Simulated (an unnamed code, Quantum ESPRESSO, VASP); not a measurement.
## Re (P-1, 2 atoms in the cell) computed with different codes at matched settings

Self-consistent single point, at a second geometry (atoms moved at random). First geometry:

```yaml
crystal:
  lattice:
    - [1.39118, -2.40959, 0.00000]
    - [1.39118, 2.40959, 0.00000]
    - [0.00000, 0.00000, 4.49613]
  atoms:
    - { symbol: Re, position: [0.33333, 0.66667, 0.25000] }
    - { symbol: Re, position: [0.66667, 0.33333, 0.75000] }
```

Second geometry:
```yaml
crystal:
  lattice:
    - [1.39118, -2.40959, 0.00000]
    - [1.39118, 2.40959, 0.00000]
    - [0.00000, 0.00000, 4.49613]
  atoms:
    - { symbol: Re, position: [0.34632, 0.70195, 0.24286] }
    - { symbol: Re, position: [0.65368, 0.29805, 0.75714] }
```

Shared settings, as the unnamed code writes them: kpoints.mp_grid.grid = 14 14 7; scf.occupations.method = gaussian; scf.occupations.width = 0.1 eV. Potentials and cutoffs stand in the table.

```
code                                                  model  ΔF from the first geometry (meV/atom)  pressure (GPa)  largest force (eV/Å)   cutoff
----------------  -----------------------------------------  -------------------------------------  --------------  --------------------  -------
VASP                PBE, VASP's PBE PAW potentials (set 64)                                   35.2           -3.59                 0.790   300 eV
unnamed                              PBE, default PAW files                                   38.0           -1.34                 0.852  default
Quantum ESPRESSO  PBE, PSlibrary PAW (PBE) pseudopotentials                                   37.5           -2.44                 0.841    60 Ry
```

On the unnamed code's run: spin-orbit coupling is off. Spin polarisation is off.

The spread over the programs that give each value: ΔF from the first geometry within 2.8 meV/atom; pressure within 2.25 GPa; largest force within 0.062 eV/Å.

The unnamed code's pressure is given at a fixed set of plane waves, as the other plane-wave codes print theirs; with its correction for the finite basis it is -1.17 GPa.

VASP's run is marked for a possible Pulay error in its stress at this cutoff; no cutoff test was made.

The starting cell has typed, rounded lattice constants, without a prior relaxation at this level. Its lattice was rescaled by a random factor within 2.5 % of one. For this run, on top of that: atoms moved at random.

Left out of this page: SIESTA (not drawn, or without a comparable value).

Keys are those of the unnamed code.
